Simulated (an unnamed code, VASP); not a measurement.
# TiZn2 (Zn-Ti-Zn stack, (100) layers) in two plane-wave programs, part 2 of 2

Wanted: the spread between two codes on one cell, functional and k mesh. Of the first pair: The structure shown is the start of the unnamed-code relaxation below; VASP solves that cell, so the two are compared at the walk's first step.

VASP 6.6.1 and the unnamed code.

So far. Step 3 (VASP: single point, PBEsol, start cell, pair 1): The run ends at a pressure of -2.69 GPa, with forces up to 1.1 eV/Å.

## 6. VASP: single point, PBEsol, relaxed cell, pair 2

Level of this step: PBEsol; plane waves and PAW (Zn, Ti_sv) (VASP).

The same cell, functional, mesh and smearing now go to VASP, with its own data sets.

Input file INCAR:

```
SYSTEM = TiZn2
PREC = Accurate
ENCUT = 400
EDIFF = 1E-06
NELM = 120
ISMEAR = 0
SIGMA = 0.1
LREAL = .FALSE.
ALGO = Normal
GGA = PS
NBANDS = 24
LASPH = .TRUE.
LORBIT = 11
LWAVE = .FALSE.
LCHARG = .FALSE.
ISIF = 2
LDIPOL = .TRUE.
IDIPOL = 3
DIPOL = 0.5 0.5 0.236
LVHAR = .TRUE.
GGA_COMPAT = .FALSE.
NELMDL = -8
KPAR = 2
```

Input file POSCAR:

```
TiZn2
1.0
    2.7426446008      0.0000000000      0.0000000000
    0.0000000000      2.7426446008      0.0000000000
    0.0000000000      0.0000000000     32.0665154298
Zn Ti
2 1
Direct
    0.0000000000      0.0000000000      0.1776452189
    0.0000000000      0.0000000000      0.2942881919
    0.5000000000      0.5000000000      0.2359667054
```

Input file KPOINTS:

```
Automatic mesh
0
Gamma
6 6 1
0 0 0
```

Potentials, in the order of the species: Zn and Ti_sv (PBE family, release 64).

Run with:

```
mpirun -np 2 vasp_std
```

Numbers of over 12 decimals in the logs are rounded to 6 here.

The program printed:

```text
[banner, memory and clock lines left out]
running    2 mpi-ranks, on    1 nodes
[...]
[... a notice as in an earlier step ...]

 LDA part: xc-table for (Slater+PW92), standard interpolation
 POSCAR, INCAR and KPOINTS ok, starting setup
[...]
entering main loop
       N       E                     dE             d eps       ncg     rms          rms(c)
DAV:   1     0.212661805156E+03    0.21266E+03   -0.15792E+04   576   0.113E+03
DAV:   2     0.786263360404E+01   -0.20480E+03   -0.20299E+03   536   0.315E+02
DAV:   3    -0.114997273048E+02   -0.19362E+02   -0.19190E+02   792   0.977E+01
DAV:   4    -0.125781392166E+02   -0.10784E+01   -0.10682E+01   608   0.172E+01
[...]
DAV:  23    -0.107473565782E+02   -0.49047E-05   -0.12344E-07   352   0.162E-03    0.303E-04
DAV:  24    -0.107473589782E+02   -0.24000E-05   -0.51721E-08   344   0.710E-04    0.138E-04
DAV:  25    -0.107473595977E+02   -0.61953E-06   -0.10256E-08   312   0.416E-04
   1 F= -.10747360E+02 E0= -.10736928E+02  d E =-.208623E-01
```

Parts of OUTCAR (step 6):

```text
  Total       -0.1174160     -0.1174160     -0.1557693      0.0000000     -0.0000000      0.0000000
  in kB       -0.7799144     -0.7799144     -1.0346695      0.0000000     -0.0000000      0.0000000
  external PRESSURE =      -0.8648328 kB  Pullay stress =       0.0000000 kB

 POSITION                                       TOTAL-FORCE (eV/Angst)
 -----------------------------------------------------------------------------------
      0.00000      0.00000      5.69646        -0.000000     -0.000000     -0.015060
      0.00000      0.00000      9.43680         0.000000      0.000000      0.015060
      1.37132      1.37132      7.56663         0.000000      0.000000      0.000000
 -----------------------------------------------------------------------------------
    total drift:                                0.000000      0.000000      0.001206

  FREE ENERGIE OF THE ION-ELECTRON SYSTEM (eV)
  ---------------------------------------------------
  free  energy   TOTEN  =       -10.7473595977 eV

  energy  without entropy=      -10.7264973142  energy(sigma->0) =      -10.73692846

[... 1 part as in an earlier step ...]

[... 2 further parts left out ...]
[key lines of the parts left out:]
E-fermi :  -2.1189
```

The run ends at a pressure of -0.09 GPa, with forces up to 0.015 eV/Å.

## 7. Side by side

The largest component of a force difference here is 14 meV/Å. Where the cell holds vacuum, a pressure given here is an average over it and none of the material.

## 8. The unnamed code: relaxation, PBEsol

This run makes the geometry at which the two programs are then compared.

The structure compared here is the end of the unnamed-code relaxation.

Input file input.yaml:

```yaml
crystal:
  lattice:
    - [2.7426446008, 0.0, 0.0]
    - [0.0, 2.7426446008, 0.0]
    - [0.0, 0.0, 32.0665154298]
  atoms:
    - { symbol: Zn, position: [0.0, 0.0, 0.1776452189] }
    - { symbol: Ti, position: [0.5, 0.5, 0.2359667054] }
    - { symbol: Zn, position: [0.0, 0.0, 0.2942881919] }
  periodic: [true, true, false]
kpoints:
  mp_grid: { grid: [10, 10, 1] }
hamiltonian:
  xc: pbesol
  pseudopotentials: { kind: paw, paw: { folder: soft_1 }, xc_functional: pbe }
scf:
  occupations: { method: gaussian, width: 0.1 }
output:
  forces: true
  stress: true
  eigenvalues: true
relax:
  adjacent_minimum: "off"
  f_tol: 0.005
  max_steps: 80
  cell: { stress_2d_tol: 0.02 }
```

Run with:

```
dft run input.yaml --threads 4 --pin off --max-ram 12288MiB --backend cpu --events-out ev --progress --plain --runs-dir out
```

The program printed:

```text
[...]
Crystal: 3 atoms, lattice volume = 241.208 Å³
Basis set: ecut = 420 eV, 4815 PW (Γ), exchange–correlation on 40×40×432 points (8 copies of the dense FFT grid, shifted against one another)
Bands: 22, of which v1, the nominal top of the filled ones, is band 18 counted from 1 (17 counted from 0)
Symmetry: 16 space group operations
[...]
k-points: 21 of 100
[...]
k-point 20: bands = [... 14 lower, -6.5073, -4.6883, -4.6883, -2.0944, -2.0944, -1.9297, -0.1303, 0.8750]
--- Relaxed structure (3 steps of the walk, 3 accepted, 1 SCFs on fresh bases) ---
[...]
cell:  # Å, volume = 240.8924 Å³
    - [2.740853, 0, 0]
    - [0, 2.740853, 0]
    - [0, 0, 32.0665154298]
  atoms:
    - { symbol: Zn, position: [0, 0, 0.177587] }
    - { symbol: Ti, position: [0.5, 0.5, 0.235967] }
    - { symbol: Zn, position: [0, 0, 0.294346] }
[key lines of the parts left out:]
SCF converged after 6 iterations
Free energy (F): -9035.036945 eV
Fermi energy:    -3.809706 eV
P = ½ c Tr σ = 0.0024 N/m
```

Run time: 8.2 s. Hardware: 4 threads of Arm Neoverse V2, shared host; peak memory 0.6 GiB.

## 9. VASP: single point, PBEsol, relaxed cell, pair 3

The same cell, functional, mesh and smearing now go to VASP, with its own data sets.

INCAR is that of step 6.

Input file POSCAR:

```
TiZn2
1.0
    2.7408527667      0.0000000000      0.0000000000
    0.0000000000      2.7408527667      0.0000000000
    0.0000000000      0.0000000000     32.0665154298
Zn Ti
2 1
Direct
    0.0000000000      0.0000000000      0.1775874181
    0.0000000000      0.0000000000      0.2943459927
    0.5000000000      0.5000000000      0.2359667054
```

Input file KPOINTS:

```
Automatic mesh
0
Gamma
10 10 1
0 0 0
```

Run with:

```
mpirun -np 2 vasp_std
```

The program printed:

```text
[... set-up lines as in an earlier step ...]
 entering main loop
       N       E                     dE             d eps       ncg     rms          rms(c)
DAV:   1     0.214663070267E+03    0.21466E+03   -0.15660E+04  1192   0.112E+03
DAV:   2     0.768808140393E+01   -0.20697E+03   -0.20476E+03  1168   0.316E+02
DAV:   3    -0.117115801531E+02   -0.19400E+02   -0.19254E+02  1736   0.978E+01
DAV:   4    -0.126772760169E+02   -0.96570E+00   -0.96444E+00  1184   0.169E+01
[...]
DAV:  22    -0.108331990135E+02   -0.14838E-04   -0.31709E-07   768   0.272E-03    0.475E-04
DAV:  23    -0.108332086336E+02   -0.96201E-05   -0.34003E-07   744   0.158E-03    0.128E-04
DAV:  24    -0.108332096274E+02   -0.99377E-06   -0.21945E-08   736   0.665E-04
   1 F= -.10833210E+02 E0= -.10828256E+02  d E =-.990662E-02
```

OUTCAR, selected parts (step 9):

```text
  Total       -0.1235764     -0.1235764     -0.1556392      0.0000000     -0.0000000      0.0000000
  in kB       -0.8219076     -0.8219076     -1.0351575      0.0000000     -0.0000000      0.0000000
  external PRESSURE =      -0.8929909 kB  Pullay stress =       0.0000000 kB

 POSITION                                       TOTAL-FORCE (eV/Angst)
 -----------------------------------------------------------------------------------
      0.00000      0.00000      5.69461         0.000000     -0.000000     -0.015080
      0.00000      0.00000      9.43865        -0.000000     -0.000000      0.015080
      1.37043      1.37043      7.56663        -0.000000      0.000000     -0.000000
 -----------------------------------------------------------------------------------
    total drift:                                0.000000      0.000000      0.001104

  FREE ENERGIE OF THE ION-ELECTRON SYSTEM (eV)
  ---------------------------------------------------
  free  energy   TOTEN  =       -10.8332096274 eV

  energy  without entropy=      -10.8233030079  energy(sigma->0) =      -10.82825632

[... 3 further parts left out ...]
[key lines of the parts left out:]
E-fermi :  -2.1391
```

The run ends at a pressure of -0.09 GPa, with forces up to 0.015 eV/Å.

## 10. Differences

The largest component of a force difference here is 15 meV/Å. Where the cell holds vacuum, a pressure given here is an average over it and none of the material.

## 11. Outcome

| Item | Value |
| --- | --- |
| r.m.s. force difference (single point, PBEsol, start cell, pair 1) | 0.50 % of the r.m.s. force |
| r.m.s. force difference (single point, PBEsol, relaxed cell, pair 2) | 6.8 meV/Å |
| r.m.s. force difference (single point, PBEsol, relaxed cell, pair 3) | 7.0 meV/Å |

In words: The r.m.s. force difference is 7.0 meV/Å (single point, PBEsol, relaxed cell, pair 3), within the 12 meV/Å picked in this series as the mark of a large difference. 2 further pairs of this series are not shown here. Such differences can come from data sets, numerical settings and the points named under the comparisons, not from the functional's error against experiment.

[Lines on the potential files, build, host, timing and source positions are cut from VASP's logs without a mark.]

[Logs are printed without paths, hosts, clocks, repeated set-up lines and the standing remarks that a program may print on its own settings, such as how far it seeks lower states.]

[Hosts, paths, dates, database ids (printed as entryN), source tags and the programs' standing remarks are cut or masked in the printed files.]

[VASP runs that did not converge can be left out without a line of their own.]
